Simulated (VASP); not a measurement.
# GaF (F-43m) in VASP: further runs, part 2 of 3

VASP 6.6.1. The steps go on from the part before.

## Step 3: Relaxation of cell and atoms, revPBE

Input file INCAR:

```
PREC = Accurate ; ENCUT = 600
EDIFF = 1E-7 ; ISMEAR = -1
SIGMA = 0.05 ; LREAL = F
LASPH = T ; NELM = 80
ALGO = Normal ; ISIF = 3
LWAVE = F ; LCHARG = F
GGA = RE ; IBRION = 2
NSW = 40 ; EDIFFG = -0.01
```

Input file KPOINTS:

```
Automatic mesh
0
Gamma
  9 9 9
```

Input file POSCAR:

```
GaF
1.0
    0.0000000000      2.5769602800      2.5769602800
    2.5769602800      0.0000000000      2.5769602800
    2.5769602800      2.5769602800      0.0000000000
Ga F
1 1
Direct
    0.2500000000      0.2500000000      0.2500000000
    0.0000000000      0.0000000000      0.0000000000
```

Potentials or basis: VASP PAW PBE potentials, release 64 (Ga_d, F).

Started as:

```
$ cat potpaw_PBE.64/Ga_d/POTCAR potpaw_PBE.64/F/POTCAR > POTCAR
$ mpirun -np 1 vasp_std > vasp.out
```

OUTCAR:

```text
PREC = Accurate
   ENCUT = 600
   EDIFF = 1E-7
   ISMEAR = -1
   LREAL = F
   LASPH = T
   NELM = 80
   ISIF = 3
   GGA = RE
   IBRION = 2
   NSW = 40
   EDIFFG = -0.01

 ion  position               nearest neighbor table
   1  0.250  0.250  0.250-   2 2.23   2 2.23   2 2.23   2 2.23
   2  0.000  0.000  0.000-   1 2.23   1 2.23   1 2.23   1 2.23

  LATTYP: Found a face centered cubic cell.
 ALAT       =     5.1539205600

  Lattice vectors:

 A1 = (   0.0000000000,   2.5769602800,   2.5769602800)
 A2 = (   2.5769602800,   0.0000000000,   2.5769602800)
 A3 = (   2.5769602800,   2.5769602800,   0.0000000000)

Analysis of symmetry for initial positions (statically):
=====================================================================
 Subroutine PRICEL returns:
 Original cell was already a primitive cell.

 Routine SETGRP: Setting up the symmetry group for a
 face centered cubic supercell.

 Subroutine GETGRP returns: Found 24 space group operations
 (whereof 24 operations were pure point group operations)
 out of a pool of 48 trial point group operations.

The static configuration has the point symmetry T_d .

Analysis of symmetry for dynamics (positions and initial velocities):
=====================================================================
 Subroutine PRICEL returns:
 Original cell was already a primitive cell.

 Routine SETGRP: Setting up the symmetry group for a
 face centered cubic supercell.

 Subroutine GETGRP returns: Found 24 space group operations
 (whereof 24 operations were pure point group operations)
 out of a pool of 48 trial point group operations.

The dynamic configuration has the point symmetry T_d .

 Subroutine INISYM returns: Found 24 space group operations
 (whereof 24 operations are pure point group operations),
 and found     1 'primitive' translations

----------------------------------------------------------------------------------------

                                     Primitive cell

  volume of cell :      34.2258

  direct lattice vectors                    reciprocal lattice vectors
     0.000000000  2.576960280  2.576960280    -0.194027050  0.194027050  0.194027050
     2.576960280  0.000000000  2.576960280     0.194027050 -0.194027050  0.194027050
     2.576960280  2.576960280  0.000000000     0.194027050  0.194027050 -0.194027050

  length of vectors
     3.644372178  3.644372178  3.644372178     0.336064708  0.336064708  0.336064708

  position of ions in fractional coordinates (direct lattice)
     0.250000000  0.250000000  0.250000000
     0.000000000  0.000000000  0.000000000

  ion indices of the primitive-cell ions
   primitive index   ion index
                 1           1
                 2           2

----------------------------------------------------------------------------------------

 KPOINTS: Automatic mesh

Automatic generation of k-mesh.
 Grid dimensions read from file:
 generate k-points for:    9    9    9

 Generating k-lattice:

  Cartesian coordinates                     Fractional coordinates (reciprocal lattice)
    -0.021558561  0.021558561  0.021558561     0.111111111  0.000000000  0.000000000
     0.021558561 -0.021558561  0.021558561     0.000000000  0.111111111  0.000000000
     0.021558561  0.021558561 -0.021558561     0.000000000  0.000000000  0.111111111
[... 48 lines left out ...]
   PREC   = accura    normal or accurate (medium, high low for compatibility)
   ISTART =      0    job   : 0-new  1-cont  2-samecut
   ICHARG =      2    charge: 1-file 2-atom 10-const
   ISPIN  =      1    spin polarized calculation?
   LNONCOLLINEAR =      F non collinear calculations
   LSORBIT =      F    spin-orbit coupling
   LASPH  =      T    aspherical Exc in radial PAW
   ENCUT  =  600.0 eV  44.10 Ry    6.64 a.u.   7.28  7.28  7.28*2*pi/ulx,y,z
   NELM   =     80;   NELMIN=  2; NELMDL= -5     # of ELM steps
   EDIFF  = 0.1E-06   stopping-criterion for ELM
   LREAL  =      F    real-space projection
   EDIFFG = -.1E-01   stopping-criterion for IOM
   NSW    =     40    number of steps for IOM
   IBRION =      2    ionic relax: 0-MD 1-quasi-New 2-CG
   NFREE  =      1    steps in history (QN), initial steepest desc. (CG)
   ISIF   =      3    stress and relaxation
   ISYM   =      2    0-nonsym 1-usesym 2-fastsym
   POTIM  = 0.5000    time-step for ionic-motion
   TEBEG  =    0.0;   TEEND  =   0.0 temperature during run
   PSTRESS=    0.0 pullay stress
   NELECT =      20.0000    total number of electrons
   NUPDOWN=      -1.0000    fix difference up-down
   EMIN   =  10.00;   EMAX   =-10.00  energy-range for DOS
   EFERMI =   0.00;   METHOD = LEGACY
   ISMEAR =    -1;   SIGMA  =   0.05  broadening in eV -4-tet -1-fermi 0-gaus
   EFERMI_NEDOS =   21; number of points for ismear=-14 and -15
   IALGO  =     38    algorithm
   IMIX   =      4    mixing-type and parameters
     AMIX     =   0.40;   BMIX     =  1.00
     AMIX_MAG =   1.60;   BMIX_MAG =  1.00
  volume/ion in A,a.u.               =      17.11       115.48
  Fermi-wavevector in a.u.,A,eV,Ry     =   1.368675  2.586421 25.487415  1.873272
  Thomas-Fermi vector in A             =   2.494618
   LORBIT       =      0    0 simple, 1 ext, 2 COOP (PROOUT), +10 PAW based schemes
   GGA     = RE    functional components
   LHFCALC =     F    Hartree Fock is set to
   AEXX    =    0.0000 exact exchange contribution
   IVDW    =     0    specifies the selected vdW correction
   LEPSILON=     F    determine dielectric tensor
   LRPA    =     F    only Hartree local field effects (RPA)
 conjugate gradient relaxation of ions
 non-spin polarized calculation
  energy-cutoff  :      600.00
  volume of cell :       34.23
 maximum number of plane-waves:      1158
 NGX is ok and might be reduce to    30
   NGX = 15   NGY = 15   NGZ = 15

--------------------------------------- Ionic step        1  -------------------------------------------

 number of electron      19.9999992 magnetization

 Free energy of the ion-electron system (eV)
  ---------------------------------------------------
  ext. energy  EPLUGINS =         0.00000000
  ---------------------------------------------------
  free energy    TOTEN  =        -6.52391614 eV

  energy without entropy =       -6.52391421  energy(sigma->0) =       -6.52391518

------------------------ aborting loop because EDIFF is reached ----------------------------------------

  FORCE on cell =-STRESS in cart. coord.  units (eV):
  Direction    XX          YY          ZZ          XY          YZ          ZX
  --------------------------------------------------------------------------------------
  -------------------------------------------------------------------------------------
  Total        3.5297725      3.5297725      3.5297725      0.0000000      0.0000000     -0.0000000
  in kB      165.2357914    165.2357914    165.2357914      0.0000000      0.0000000     -0.0000000
  external PRESSURE =     165.2357914 kB  Pullay stress =       0.0000000 kB
[... 95 lines left out ...]
--------------------------------------- Ionic step        4  -------------------------------------------

 number of electron      19.9999987 magnetization

 Free energy of the ion-electron system (eV)
  ---------------------------------------------------
  ext. energy  EPLUGINS =         0.00000000
  ---------------------------------------------------
  free energy    TOTEN  =        -7.07316916 eV

  energy without entropy =       -7.07316916  energy(sigma->0) =       -7.07316916

 E-fermi :   0.8056     XC(G=0):  -7.5040

 val. band max:       -0.2473248746   @ k =  -0.4444   0.4444   0.0000
 cond. band min:       2.3930209745   @ k =   0.4444   0.4444   0.0000
 fundamental gap:      2.6403458492
 Fermi energy:         0.8056190889

 k-point     1 :       0.0000    0.0000    0.0000
  band No.  band energies     occupation
      1     -21.8337      2.00000
      2     -13.6344      2.00000
      3     -13.6344      2.00000
      4     -13.6344      2.00000
      5     -13.6182      2.00000
      6     -13.6182      2.00000
      7      -3.9757      2.00000
      8      -3.2196      2.00000
      9      -3.2195      2.00000
     10      -3.2195      2.00000
     11       6.2729      0.00000
     12       6.2729      0.00000
     13       6.2730      0.00000
     14       9.7995      0.00000
[... 377 lines left out ...]
      1     -21.7871      2.00000
      2     -13.6293      2.00000
      3     -13.6110      2.00000
      4     -13.6105      2.00000
      5     -13.6105      2.00000
      6     -13.6042      2.00000
      7      -5.0004      2.00000
      8      -3.5854      2.00000
      9      -3.5854      2.00000
     10      -0.3557      2.00000
     11       2.3930      0.00000
     12       5.8846      0.00000
     13       5.8846      0.00000
     14       7.8114      0.00000

 [... further k-points ...]
[... 5 lines left out ...]
  --------------------------------------------------------------------------------------
  -------------------------------------------------------------------------------------
  Total        0.0138282      0.0138282      0.0138282      0.0000000      0.0000000      0.0000000
  in kB        0.4618068      0.4618068      0.4618068      0.0000000      0.0000000      0.0000000
  external PRESSURE =       0.4618068 kB  Pullay stress =       0.0000000 kB
[... 17 lines left out ...]
  FREE ENERGIE OF THE ION-ELECTRON SYSTEM (eV)
  ---------------------------------------------------
  free  energy   TOTEN  =        -7.0731691603 eV

  energy  without entropy=       -7.0731691602  energy(sigma->0) =       -7.07316916

 reached required accuracy - stopping structural energy minimisation
```

CONTCAR:

```text
GaF
   1.00000000000000
    -0.0000000000000000    2.8840010817052621    2.8840010817052621
     2.8840010817052621    0.0000000000000000    2.8840010817052621
     2.8840010817052621    2.8840010817052621   -0.0000000000000000
  Ga              F
     1     1
Direct
     0.2500000000000000    0.2500000000000000    0.2500000000000000
     0.0000000000000000    0.0000000000000000    0.0000000000000000

  0.00000000E+00  0.00000000E+00  0.00000000E+00
  0.00000000E+00  0.00000000E+00  0.00000000E+00
```

Wall time 1.9 min (1 thread of Intel Xeon Platinum 8488C (Sapphire Rapids), shared host); peak memory 0.18 GiB.

Results:

```yaml
Free_energy: -7.0732 eV
Relaxed_volume: 23.99 Å³/atom
Relaxed_cell: a = 4.079 Å, b = 4.079 Å, c = 4.079 Å, α = 60.00°, β = 60.00°, γ = 60.00°
Space_group_after_relaxing_to_0.05_Å: F-43m (No. 216)
Energy_gained_by_relaxing: 274.6 meV/atom
Ionic_steps: 4
Pressure_after_relaxing: 0.0 GPa
Band_gap_on_the_k_mesh: 2.64 eV, indirect (least direct gap 2.67 eV)
```

Step by step:
```
step  energy change (eV)  largest force (eV/Å)  pressure (GPa)  volume (Å³)
   1              0.0000                0.0000           16.52        34.23
   2             -0.5112                0.0000            3.01        43.73
   3             -0.5470                0.0000            0.67        46.94
   4             -0.5493                0.0000            0.05        47.98
```

Final structure:
```cif
data_structure
_symmetry_space_group_name_H-M 'P 1'
_symmetry_Int_Tables_number 1
_cell_length_a 4.0786
_cell_length_b 4.0786
_cell_length_c 4.0786
_cell_angle_alpha 60.000
_cell_angle_beta 60.000
_cell_angle_gamma 60.000
_cell_volume 47.98
loop_
_atom_site_label
_atom_site_type_symbol
_atom_site_fract_x
_atom_site_fract_y
_atom_site_fract_z
_atom_site_occupancy
Ga1 Ga 0.25000 0.25000 0.25000 1
F1 F 0.00000 0.00000 0.00000 1
```

Caveat: the volume moved by over 15 % at a fixed basis, so the end points are rough; the PAW data sets were made with another functional, which shifts forces and pressure a little; an odd mesh through Γ misses points on the zone boundary, where band edges often lie.

## Step 4: Relaxation of cell and atoms, BLYP

Input file INCAR:

```
SYSTEM = GaF
AGGAC = 1.0
AGGAX = 1.0
ALDAC = 0.0
ALDAX = 1.0
ALGO = Normal
EDIFF = 1E-6
EDIFFG = -0.02
ENCUT = 600
GGA = B5
IBRION = 2
ISIF = 3
ISMEAR = -1
LASPH = .TRUE.
LCHARG = .FALSE.
LREAL = .FALSE.
LWAVE = .FALSE.
NELM = 80
NSW = 40
PREC = Accurate
SIGMA = 0.05
```

Input file KPOINTS:

```
k-points
0
G
  9 9 9
  0 0 0
```

POSCAR is that of step 3.

Started as:

```
$ cat potpaw_PBE.64/Ga_d/POTCAR potpaw_PBE.64/F/POTCAR > POTCAR
$ mpirun -np 1 vasp_std > vasp.out
```

Wall time 64 s (1 thread of Intel Xeon Platinum 8488C (Sapphire Rapids), shared host); peak memory 0.18 GiB.

Results (log left out):

| Property | Result |
| --- | --- |
| Free energy | -7.2336 eV |
| Relaxed volume | 23.84 Å³/atom |
| Relaxed cell | a = 4.070 Å, b = 4.070 Å, c = 4.070 Å, α = 60.00°, β = 60.00°, γ = 60.00° |
| Space group after relaxing (to 0.05 Å) | F-43m (No. 216) |
| Energy gained by relaxing | 286.2 meV/atom |
| Ionic steps | 4 |
| Pressure after relaxing | 0.0 GPa |
| Band gap on the k mesh | 2.69 eV, indirect (least direct gap 2.72 eV) |

The path:
```
step  energy change (eV)  largest force (eV/Å)  pressure (GPa)  volume (Å³)
   1              0.0000                0.0000           17.60        34.23
   2             -0.5486                0.0000            2.50        44.41
   3             -0.5713                0.0000            0.52        46.95
   4             -0.5724                0.0000            0.03        47.68
```

Final structure:
```
Ga F
1.0
     0.00000    2.87811    2.87811
     2.87811    0.00000    2.87811
     2.87811    2.87811    0.00000
Ga F
1 1
Direct
  0.25000 0.25000 0.25000
  0.00000 0.00000 0.00000
```

Levels at points of the mesh, in eV from the valence-band top:
```csv
k point,band 7,band 8,band 9,band 10,band 11,band 12,band 13,band 14
"(0.00, 0.00, 0.00)",-3.73,-2.95,-2.95,-2.95,6.55,6.55,6.55,10.08
```

Caveat: the volume moved by over 15 % at a fixed basis, so the end points are rough; the PAW data sets were made with another functional, which shifts forces and pressure a little; an odd mesh through Γ misses points on the zone boundary, where band edges often lie.

(Continued in part 3 of 3.)
